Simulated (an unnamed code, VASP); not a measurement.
**SnO in two plane-wave programs**

Aim: how closely do two programs agree when they are given the same cell, functional and k mesh? The cell is taken from a series of runs on this material, whose earlier steps may have relaxed, scaled, displaced or heated it; both programs get it as it stands.

Method: plane waves, with VASP 6.6.1 beside it; HSE06, in the unnamed code.

## 1. Starting point

The cell holds 4 atoms: 2 Sn and 2 O. Cell: a = 4.051 Å, b = 3.649 Å, c = 27.900 Å, α = 90.0°, β = 90.0°, γ = 90.0°. Vacuum lies along c.

As a file:

```xyz
4
Lattice="4.0514 0.0000 0.0000 0.0000 3.6486 0.0000 0.0000 0.0000 27.9000" Properties=species:S:1:pos:R:3
Sn    1.2154    0.0000   15.1198
Sn    3.2411    1.8243   12.7802
O     1.2155    1.8243   13.8449
O     3.2412    0.0000   14.0551
```

## 2. VASP: single point, HSE06

A single point takes one fixed geometry, so differences don't come from the geometry; what else differs is listed under the comparison.

Lines of VASP's logs that name or quote its potential files are left out.

The run reads the wave functions of an earlier VASP run, which isn't shown here.

INCAR reads:

```
SYSTEM = SnO
PREC = Accurate
ENCUT = 520
EDIFF = 1E-06
NELM = 100
ISMEAR = 0
SIGMA = 0.01
LREAL = .FALSE.
ALGO = Normal
LHFCALC = .TRUE.
AEXX = 0.25
GGA = PE
HFSCREEN = 0.208
LASPH = .TRUE.
NBANDS = 26
PRECFOCK = Fast
LORBIT = 11
LWAVE = .FALSE.
LCHARG = .FALSE.
KPAR = 2
NCORE = 4
ISIF = 2
LDIPOL = .TRUE.
IDIPOL = 3
DIPOL = 0.5 0.5 0.5
LVHAR = .TRUE.
```

POSCAR reads:

```
SnO
1.0
    4.0514457101      0.0000000000      0.0000000000
    0.0000000000      3.6485742088      0.0000000000
    0.0000000000      0.0000000000     27.9000000000
Sn O
2 2
Direct
    0.2999864356      0.0000000000      0.5419295849
    0.7999864356      0.5000000000      0.4580704151
    0.3000135644      0.5000000000      0.4962318703
    0.8000135644      0.0000000000      0.5037681297
```

KPOINTS reads:

```
Automatic mesh
0
Gamma
4 4 1
0 0 0
```

PAW data sets: Sn_d and O (PBE family, release 64).

The run is started by

```bash
> mpirun -np 8 vasp_std
```

Numbers of over 12 decimals in the logs are rounded to 6 here.

What it wrote:

```text
[banner, memory and clock lines left out]
running    8 mpi-ranks, on    1 nodes
 distrk:  each k-point on    4 cores,    2 groups
 distr:  one band on    4 cores,    1 groups

 POSCAR found type information on POSCAR SnO
 POSCAR found :  2 types and       4 ions
 LDA part: xc-table for (Slater+PW92), standard interpolation
 found WAVECAR, reading the header
 POSCAR, INCAR and KPOINTS ok, starting setup
 FFT: planning ... GRIDC
 FFT: planning ... GRID_SOFT
 FFT: planning ... GRID
 reading WAVECAR
 the WAVECAR file was read successfully
 initial charge from wavefunction
 entering main loop
       N       E                     dE             d eps       ncg     rms          rms(c)
DAV:   1    -0.278174622317E+02   -0.27817E+02   -0.91192E-01   548   0.867E+00    0.843E-01
DAV:   2    -0.278329357233E+02   -0.15473E-01   -0.12512E-01   606   0.191E+00    0.707E-01
DAV:   3    -0.278301049117E+02    0.28308E-02   -0.13847E-02   754   0.934E-01    0.504E-01
DAV:   4    -0.278297779137E+02    0.32700E-03   -0.22832E-03   578   0.331E-01    0.309E-01
DAV:   5    -0.278294258302E+02    0.35208E-03   -0.54585E-04   694   0.205E-01    0.172E-01
DAV:   6    -0.278293715569E+02    0.54273E-04   -0.16107E-04   576   0.845E-02    0.103E-01
DAV:   7    -0.278293484817E+02    0.23075E-04   -0.22142E-05   684   0.562E-02    0.649E-02
DAV:   8    -0.278293442222E+02    0.42595E-05   -0.15765E-05   570   0.306E-02    0.409E-02
DAV:   9    -0.278293424431E+02    0.17791E-05   -0.31832E-06   506   0.145E-02    0.245E-02
DAV:  10    -0.278293405505E+02    0.18926E-05   -0.13269E-06   428   0.860E-03    0.147E-02
DAV:  11    -0.278293398159E+02    0.73460E-06   -0.36421E-07   456   0.598E-03
   1 F= -.27829340E+02 E0= -.27829340E+02  d E =-.816402E-20
```

From OUTCAR (step 2):

```text
ion  position               nearest neighbor table
   1  0.300  0.000  0.542-   3 2.23   3 2.23   4 2.29   4 2.29   2 3.59   2 3.59   2 3.59   2 3.59

  LATTYP: Found a simple orthorhombic cell.
 ALAT       =     3.6485742088
 B/A-ratio  =     1.1104188865
 C/A-ratio  =     7.6468226774

 Subroutine GETGRP returns: Found  4 space group operations
 (whereof  2 operations were pure point group operations)

The static configuration has the point symmetry C_1h.
 The point group associated with its full space group is C_2v.

 Found      9 irreducible k-points:

   k-points           NKPTS =      9   k-points in BZ     NKDIM =     16   number of bands    NBANDS=     26

   dimension x,y,z NGX =    30 NGY =   28 NGZ =  210
   dimension x,y,z NGXF=    60 NGYF=   56 NGZF=  420

   ENCUT  =  520.0 eV  38.22 Ry    6.18 a.u.   7.53  6.78 51.88*2*pi/ulx,y,z

   NELECT =      40.0000    total number of electrons

 k-points in reciprocal lattice and weights: Automatic mesh
   0.00000000  0.00000000  0.00000000       0.062
   0.25000000  0.00000000  0.00000000       0.125
   0.50000000  0.00000000  0.00000000       0.062
   0.00000000  0.25000000  0.00000000       0.125
   0.25000000  0.25000000  0.00000000       0.250
   0.50000000  0.25000000  0.00000000       0.125
   0.00000000  0.50000000  0.00000000       0.062
   0.25000000  0.50000000  0.00000000       0.125
   0.50000000  0.50000000  0.00000000       0.062

  exchange ACFDT corr.  =         0.00000000  see jH, gK, PRB 81, 115126

 dipolmoment           0.000000      0.000000     -0.000000 electrons x Angstroem

 average (electrostatic) potential at core
       1-103.2053       2-103.2053       3 -71.7613       4 -71.7613

 E-fermi :  -3.8989

 k-point     1 :       0.0000    0.0000    0.0000
  band No.  band energies     occupation
    ...
     16      -7.9703      2.00000
     17      -6.6297      2.00000
     18      -6.2646      2.00000
     19      -6.2029      2.00000
     20      -4.1220      2.00000
     21      -0.0489      0.00000
     22       0.0978      0.00000
     23       1.8730      0.00000
     24       1.9039      0.00000
     25       2.0911      0.00000
    ...

 k-point     2 :       0.2500    0.0000    0.0000
  band No.  band energies     occupation
    ...
     16      -8.5965      2.00000
     17      -6.9040      2.00000
     18      -6.7147      2.00000
     19      -5.6983      2.00000
     20      -4.1891      2.00000
     21       0.6121      0.00000
     22       0.7538      0.00000
     23       1.1138      0.00000
     24       2.2059      0.00000
     25       2.4807      0.00000
    ...

 k-point     3 :       0.5000    0.0000    0.0000
  band No.  band energies     occupation
    ...
     16      -7.9674      2.00000
     17      -7.7081      2.00000
     18      -7.7081      2.00000
     19      -4.7838      2.00000
     20      -4.7837      2.00000
     21       0.1236      0.00000
     22       0.1236      0.00000
     23       2.5674      0.00000
     24       2.5674      0.00000
     25       4.0070      0.00000
    ...

  Total       -1.9143840     -1.9058160     -1.3079021      0.0000000      0.0000000      0.0000000
  in kB       -7.4370761     -7.4037909     -5.0809908      0.0000000      0.0000000      0.0000000
  external PRESSURE =      -6.6406193 kB  Pullay stress =       0.0000000 kB

  energy-cutoff  :      520.00
  volume of cell :      412.42
      direct lattice vectors                 reciprocal lattice vectors
     4.051445710  0.000000000  0.000000000     0.246825472  0.000000000  0.000000000
     0.000000000  3.648574209  0.000000000     0.000000000  0.274079666  0.000000000
     0.000000000  0.000000000 27.900000000     0.000000000  0.000000000  0.035842294

 POSITION                                       TOTAL-FORCE (eV/Angst)
 -----------------------------------------------------------------------------------
      1.21538      0.00000     15.11984         0.000313      0.000000     -0.516035
      3.24110      1.82429     12.78016         0.000313      0.000000      0.516035
      1.21549      1.82429     13.84487        -0.000313      0.000000      0.125288
      3.24121      0.00000     14.05513        -0.000313      0.000000     -0.125288
 -----------------------------------------------------------------------------------
    total drift:                               -0.000693      0.000000     -0.000003

  FREE ENERGIE OF THE ION-ELECTRON SYSTEM (eV)
  ---------------------------------------------------
  free  energy   TOTEN  =       -27.8293398159 eV

  energy  without entropy=      -27.8293398159  energy(sigma->0) =      -27.82933982

 vacuum level on the upper side and lower side of the slab         1.932         1.932

 total charge
# of ion       s       p       d       tot
------------------------------------------
    1        1.303   0.740  10.059  12.102
    2        1.303   0.740  10.059  12.102
    3        1.577   3.455   0.000   5.032
    4        1.577   3.455   0.000   5.032
--------------------------------------------------
tot          5.759   8.390  20.117  34.267

[... 3 further parts left out ...]
```

## 3. The unnamed code: single point, HSE06

The unnamed code runs on its PAW soft_1 files.

The same cell, functional and mesh now go to the unnamed code, which takes its cutoff from its data sets.

input.yaml reads:

```yaml
crystal:
  lattice:
    - [4.0514457101, 0.0, 0.0]
    - [0.0, 3.6485742088, 0.0]
    - [0.0, 0.0, 27.9]
  atoms:
    - { symbol: Sn, position: [0.2999864356, 0.0, 0.5419295849] }
    - { symbol: O, position: [0.3000135644, 0.5, 0.4962318703] }
    - { symbol: Sn, position: [0.7999864356, 0.5, 0.4580704151] }
    - { symbol: O, position: [-0.1999864356, 0.0, 0.5037681297] }
  periodic: [true, true, false]
kpoints:
  mp_grid: { grid: [4, 4, 1] }
  band_path:
    path:
      - [0.0, 0.0, 0.0]
      - [0.5, 0.0, 0.0]
      - [0.5, 0.5, 0.0]
      - [0.0, 0.5, 0.0]
      - [0.0, 0.3, 0.0]
    npoints: 1
hamiltonian:
  xc: hse06
  pseudopotentials: { kind: paw, paw: { folder: soft_1 } }
scf:
  occupations: { method: fixed }
  n_extra_bands: 5
  convergence: { dr2_threshold: 1.0e-10 }
output:
  eigenvalues: true
```

The run is started by

```bash
> dft run input.yaml --threads 4 --pin off --max-ram 17510MiB --backend cpu --events-out ev --progress --plain --runs-dir out
```

What it wrote:

```text
scf.n_extra_bands = 5 over 20 filled bands (N_el = 40.0): the run solves 25 bands
Engine: dft, x86_64-unknown-linux-gnu
Pseudopotentials: kind: paw
Pseudopotential: Sn, paw, valence charge 14, recommended cutoff 420 eV (normal), soft_1/Sn.paw
Pseudopotential: O, paw, valence charge 6, recommended cutoff 420 eV (normal), soft_1/O.paw
Functional definition: HSE06
  parameter a = 0.25
  parameter omega = 0.11/bohr
  exchange = pbe_x - a*pbe_x_sr(omega) + a*exact_x_sr(omega)
  correlation = pbe_c
davidson cushion auto → on  (no smearing: the cushion is to keep the highest requested band from converging to the state above it; pin scf.eigensolver.cushion to override)
Crystal: 4 atoms, lattice volume = 412.418 Å³
Basis set: ecut = 420 eV, 7997 PW (Γ)
Bands: 25, of which v1, the nominal top of the filled ones, is band 20 counted from 1 (19 counted from 0)
Symmetry: 4 space group operations
Space group: Pmn21 (ITA 31), of the structure as read, at distance tolerance 7.4e-5 Å
k-points: 9 of 16 (time reversal used)
Non-local potential: Sn, projectors of the file, l = 0: 2, l = 1: 2, l = 2: 2, l = 3: 1
Non-local potential: O, projectors of the file, l = 0: 2, l = 1: 2, l = 2: 1
PAW form: soft (Blöchl's): semilocal exchange-correlation on the pseudo side does not see the compensation charge
PAW frozen core: Sn, regenerated for the run's functional, and the local potential with it (the file was generated under x = pbe(κ = 0.804, μ = 0.219515), c = pbe(β = 0.066725))
PAW frozen core: O, regenerated for the run's functional, and the local potential with it (the file was generated under x = pbe(κ = 0.804, μ = 0.219515), c = pbe(β = 0.066725))
PAW one-centre angular grid: Sn, 590 points (default); XC on 64 Gauss nodes
PAW one-centre angular grid: O, 110 points (default); XC on 96 Gauss nodes
Initial density: superposition of atomic densities (neutral atoms: chi_scale 0, normalization atom)
Initial wavefunctions: pseudopotential atomic-orbital guess
Functional: x = pbe(κ = 0.804, μ = 0.219515), c = pbe(β = 0.066725), warm-up for x = pbe(κ = 0.804, μ = 0.219515) + 0.25 (exact − pbe) at short range (hse, ω = 0.207870 Å⁻¹), c = pbe(β = 0.066725); HSE06 as pw.x's `hse` composes it (authors' and Libxc's form: `xc: wpbeh`)
iter 1 solved again at ethr=4.20e-2 eV; its pass at ethr=1.00e-1 eV (dr2=1.68e1 eV) is discarded
SCF iter   1: F=—  HF=-13187.466880 eV  |F-HF|=—  |Δ(HF+E_count)|=         —  Δρ=5.85e-2  dr2=1.68e1  ethr=4.20e-2  ⟨swp⟩=2.0  Hψ=1133  notcnv=0
preconditioner: auto → none  [insulator: Δε(μ)=3.681 eV  Ē_g=18.532 eV  n_scr=44 (ndim 8)  ℏωp=11.6 eV  f_vac=0.755]
SCF iter   2: F=—  HF=-13187.433731 eV  |F-HF|=—  |Δ(HF+E_count)|=   3.31e-2  Δρ=7.13e-2  dr2=2.22e1  ethr=4.19e-2  ⟨swp⟩=6.7  Hψ=712  notcnv=0  defer=5
iter 3 solved again at ethr=6.31e-4 eV; its pass at ethr=4.19e-2 eV (dr2=2.52e-1 eV) is discarded
SCF iter   3: F=—  HF=-13183.474752 eV  |F-HF|=—  |Δ(HF+E_count)|=    3.96e0  Δρ=1.02e-2  dr2=2.54e-1  ethr=6.31e-4  ⟨swp⟩=5.1  Hψ=1255  notcnv=0  defer=5
SCF iter   4: F=—  HF=-13183.452005 eV  |F-HF|=—  |Δ(HF+E_count)|=   2.27e-2  Δρ=4.56e-3  dr2=6.57e-2  ethr=6.31e-4  ⟨swp⟩=3.6  Hψ=537  notcnv=0  defer=1
SCF iter   5: F=—  HF=-13183.445899 eV  |F-HF|=—  |Δ(HF+E_count)|=   6.11e-3  Δρ=1.26e-3  dr2=9.07e-3  ethr=1.64e-4  ⟨swp⟩=3.0  Hψ=511  notcnv=0  defer=1
SCF iter   6: F=-13183.444194 eV  HF=-13183.444591 eV  |F-HF|=3.97e-4  |Δ(HF+E_count)|=   1.31e-3  Δρ=4.18e-4  dr2=4.72e-4  ethr=2.27e-5  ⟨swp⟩=4.2  Hψ=711  notcnv=0  defer=2
SCF 1 stopped early in 6 iterations: F = -13183.444194 eV  dr2 = 4.72e-4
  greatest PAW one-centre occupation: 0.993 electrons in one spin orbital (limit 2), on the Sn atom at site 2 (counted from 0), in its partial waves of l = 2
Initial density: handed on by an earlier stage of this run
Initial wavefunctions: those handed on with the density
Functional: x = pbe(κ = 0.804, μ = 0.219515) + 0.25 (exact − pbe) at short range (hse, ω = 0.207870 Å⁻¹), c = pbe(β = 0.066725); HSE06 as pw.x's `hse` composes it (authors' and Libxc's form: `xc: wpbeh`)
Exchange kernel: α = 0.2500, screened, ω = 0.2079 Å⁻¹, Wigner–Seitz truncation, v(0) = 1035.4858 eV·Å³, q-mesh 4×4×1, nearest image of the exchange supercell L = 14.59 Å, pair-density grid 24×20×135, without the augmentation charges, whose exchange is taken in its separable form by FFT convolution over the k-point mesh (sized by the pseudopotential files, 30×25×192 at the most), smooth part of the exact exchange by density-matrix convolution
Frozen-core exchange: fock
SCF iter   1: F=—  HF=-13190.891838 eV  |F-HF|=—  |Δ(HF+E_count)|=         —  Δρ=3.23e-3  dr2=5.30e-2  ethr=1.18e-5  ⟨swp⟩=11.1  Hψ=1190  notcnv=0
preconditioner: auto → none  [insulator: Δε(μ)=3.863 eV  Ē_g=20.174 eV  n_scr=44 (ndim 8)  ℏωp=11.6 eV  f_vac=0.768]
SCF iter   2: F=—  HF=-13190.876304 eV  |F-HF|=—  |Δ(HF+E_count)|=   1.55e-2  Δρ=5.90e-4  dr2=3.31e-3  ethr=1.18e-5  ⟨swp⟩=4.7  Hψ=743  notcnv=0
[...]
SCF 2 stopped early in 6 iterations: F = -13190.892172 eV  dr2 = 1.59e-5
  greatest PAW one-centre occupation: 0.994 electrons in one spin orbital (limit 2), on the Sn atom at site 0 (counted from 0), in its partial waves of l = 2
hybrid outer 1: dexx = +1.759e-2 eV, tail = 1.43e-4 eV
Exchange kernel: α = 0.2500, screened, ω = 0.2079 Å⁻¹, Wigner–Seitz truncation, v(0) = 1035.4858 eV·Å³, q-mesh 4×4×1, nearest image of the exchange supercell L = 14.59 Å, pair-density grid 24×20×135, without the augmentation charges, whose exchange is taken in its separable form by FFT convolution over the k-point mesh (sized by the pseudopotential files, 30×25×192 at the most), smooth part of the exact exchange by density-matrix convolution
Frozen-core exchange: fock
SCF iter   1: F=—  HF=-13190.891322 eV  |F-HF|=—  |Δ(HF+E_count)|=         —  Δρ=3.87e-5  dr2=5.68e-6  ethr=1.79e-6  ⟨swp⟩=3.2  Hψ=537  notcnv=0
preconditioner: auto → none  [insulator: Δε(μ)=3.845 eV  Ē_g=20.157 eV  n_scr=44 (ndim 8)  ℏωp=11.6 eV  f_vac=0.768]
SCF iter   2: F=—  HF=-13190.891325 eV  |F-HF|=—  |Δ(HF+E_count)|=   3.55e-6  Δρ=2.02e-5  dr2=2.01e-6  ethr=1.28e-8  ⟨swp⟩=5.4  Hψ=834  notcnv=0
SCF iter   3: F=—  HF=-13190.891325 eV  |F-HF|=—  |Δ(HF+E_count)|=   3.78e-7  Δρ=8.68e-6  dr2=3.34e-7  ethr=4.45e-9  ⟨swp⟩=4.0  Hψ=625  notcnv=0
SCF iter   4: F=—  HF=-13190.891325 eV  |F-HF|=—  |Δ(HF+E_count)|=   4.27e-7  Δρ=6.95e-6  dr2=2.71e-7  ethr=6.96e-10  ⟨swp⟩=5.1  Hψ=702  notcnv=0
SCF iter   5: F=—  HF=-13190.891325 eV  |F-HF|=—  |Δ(HF+E_count)|=   5.38e-8  Δρ=2.79e-6  dr2=6.29e-8  ethr=6.65e-10  ⟨swp⟩=3.1  Hψ=515  notcnv=0
iter 6 solved again at ethr=1.08e-12 eV; its pass at ethr=1.44e-10 eV (dr2=4.31e-10 eV) is discarded
SCF iter   6: F=—  HF=-13190.891325 eV  |F-HF|=—  |Δ(HF+E_count)|=   1.16e-8  Δρ=3.42e-7  dr2=1.61e-9  ethr=1.08e-12  ⟨swp⟩=5.4  Hψ=1435  notcnv=0  defer=1
eigensolver tolerance schedule: the retry pair's looser diagonalisation over-reported the residual by 0.42 of it (diagonalisation noise at 0.42 of the residual, at the tolerance the schedule requests for it); recorded, not acted on — ethr = c·dr2/N_el stays at c = 1.0e-1
SCF iter   7: F=—  HF=-13190.891325 eV  |F-HF|=—  |Δ(HF+E_count)|=   3.59e-9  Δρ=6.06e-7  dr2=1.79e-9  ethr=1.00e-12  ⟨swp⟩=6.8  Hψ=831  notcnv=0
SCF iter   8: F=—  HF=-13190.891325 eV  |F-HF|=—  |Δ(HF+E_count)|=  4.15e-10  Δρ=7.94e-8  dr2=2.75e-9  ethr=1.00e-12  ⟨swp⟩=4.4  Hψ=738  notcnv=0
SCF iter   9: F=-13190.891325 eV  HF=-13190.891325 eV  |F-HF|=4.00e-11  |Δ(HF+E_count)|=   3.58e-9  Δρ=8.23e-8  dr2=3.34e-11  ethr=1.00e-12  ⟨swp⟩=6.8  Hψ=588  notcnv=0
SCF 3 converged in 9 iterations: F = -13190.891325 eV  dr2 = 3.34e-11
hybrid outer 2: dexx = +2.830e-6 eV, tail = 1.32e-7 eV, Δε = 7.86e-3 eV (about 1.34e-3 eV left of the loop's levels)
NSCF: frozen V_eff on 5 k-points
hybrid SCF converged: 2 outer / 15 inner (+6 warm-up), last move |dexx| = 2.83e-6 eV, tail = 1.32e-7 eV
Stability not checked: this state was not tested for a lower state beside it, because the functional holds exact exchange (a hybrid, or Hartree-Fock), whose exchange loop this test does not read (fock_operator; see scf.lower_state_search)
Free energy (F): -13190.891324 eV
Frozen-core exchange: fock
Harris-Foulkes:  -13190.891324 eV  (|F-HF|=4.00e-11)
Internal energy: -13190.891324 eV  (E = F + TS)
E sigma→0 (E₀):  -13190.891324 eV
Fermi energy:    -5.910774 eV
--- Per-component energies (eV) ---
  E_band       = -816.666359
  E_kinetic    = 670.927130
  E_local      = -59018.016953  (includes V_loc(G=0)·N_el)
  E_nonlocal   = 386.964358
  E_hartree    = 29147.844709
  E_xc         = -315.735387
  E_vxc        = -273.069579  (∫ρ·V_xc dr)
  E_exx        = -111.151106  (= α·E_x^exact, valence–valence)
  E_paw        = -9038.156795  (= ΣΔE_a)
  E_vpaw       = -656.860231  (= ΣTr[D̂ρ^β])
  E_aug_tail   = 0.002072  (compensation charges beyond the density's cutoff)
  E_ewald      = 25085.966214
  E_core_change = 0.464433  (= ΣΔE_core)
  E_smearing   = -0.000000  (= −TS)
  E_closure    = -0.000000  (closes the sum)
  Σ components = -13190.891324   (vs F -13190.891324, Δ=1.82e-12)
--- Band table (eV; the first three rows and the last of 9) ---
  k-point 0: bands = [... 16 lower, -8.5454, -8.1761, -8.1183, -6.0680, -1.9552, -1.7803, -0.0476, 0.0672, ... 1 higher]
  k-point 1: bands = [... 16 lower, -9.1295, -8.7122, -7.7506, -5.9108, -1.0286, -0.7885, -0.5235, 0.4058, ... 1 higher]
  k-point 2: bands = [... 16 lower, -10.0125, -10.0125, -6.3696, -6.3696, -2.0650, -2.0650, 1.0523, 1.0523, ... 1 higher]
  k-point 8: bands = [... 16 lower, -7.5671, -7.5671, -6.5296, -6.5296, -2.0539, -2.0539, 0.3368, 0.3368, ... 1 higher]
  the weakly bound empty levels are not read free of the cell's end (exact_exchange)
```

Wall time 71 s (4 threads of Intel Xeon Platinum 8488C (Sapphire Rapids), shared host); peak memory 6.1 GiB.

Reading the cycles: dr2 is the Hartree energy of the density residual (eV), the measure of convergence; HF is the Harris–Foulkes estimate of the energy, which meets the free energy F at convergence.

## 4. Side by side

Known differences besides the potentials themselves: exact exchange at q = 0 is treated differently, which shows on coarse meshes; VASP keeps PBE cores, the unnamed code makes them for the functional; fixed occupations in the unnamed code, narrow Gaussian smearing in VASP; the unnamed code cuts the interaction across the vacuum, VASP repeats the sheet with a dipole correction (LDIPOL); the cutoff is 420 eV in the unnamed code and 520 eV in VASP; VASP takes a coarser grid for exact exchange (PRECFOCK = Fast). Total energies have different zeros and are not compared.

Both answers:

```
              quantity  unnamed  VASP  difference
gap on the k mesh (eV)   3.846  3.830      +0.016
```

A gap on the mesh is an upper bound, since the band edges may lie between its points. Where the cell holds vacuum, a pressure given here is an average over it and none of the material.

## 5. What came out

```yaml
difference_in_gap_on_the_k_mesh_single_point_hse06: 0.016 eV
```

**Reading.** The difference in gap on the k mesh is 0.016 eV (single point, HSE06), within the 0.08 eV picked in this series as the mark of a large difference. Such differences can come from data sets, numerical settings and the points named under the comparisons, not from the functional's error against experiment.

[Lines on the potential files, build, host, timing and source positions are cut from VASP's logs without a mark.]

[Logs are printed without paths, hosts, clocks, repeated set-up lines and the standing remarks that a program may print on its own settings, such as how far it seeks lower states.]

[Hosts, paths, dates, database ids (printed as entryN), source tags and the programs' standing remarks are cut or masked in the printed files.]

[VASP runs that did not converge can be left out without a line of their own.]
